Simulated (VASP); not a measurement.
Data:

```
CELL_PARAMETERS angstrom
      4.04697     0.00000     0.00000
     -2.02348     3.50478     0.00000
      0.00000     0.00000     5.47844
ATOMIC_POSITIONS crystal
  Te 0.68213 0.32933 0.75540
  Te 0.34195 0.67321 0.25113
  Pt 0.97593 0.99746 0.99347
```

Level of theory: PBE GGA, VASP's PBE PAW potentials (set 64) (plane waves; VASP). Settings: 300 eV cut-off, 6×6×4 Γ-centred mesh shifted by (0.5, 0.5, 0.5), Gaussian smearing of 0.050 eV, potentials Te Pt.

At this cut-off the stress carries a Pulay error, which pulls relaxed volumes low.

Q: Give the stress tensor in GPa (positive for a compressed cell).

A: 
```
 3.68  -0.87   1.16
-0.87   2.69  -1.18
 1.16  -1.18   1.99
```
The pressure is its mean diagonal, 2.78 GPa.

The structure comes from a computed database's Te2Pt entry; how it stands against other phases isn't given here. The cell was not relaxed at this level, atoms are displaced from their ideal sites.
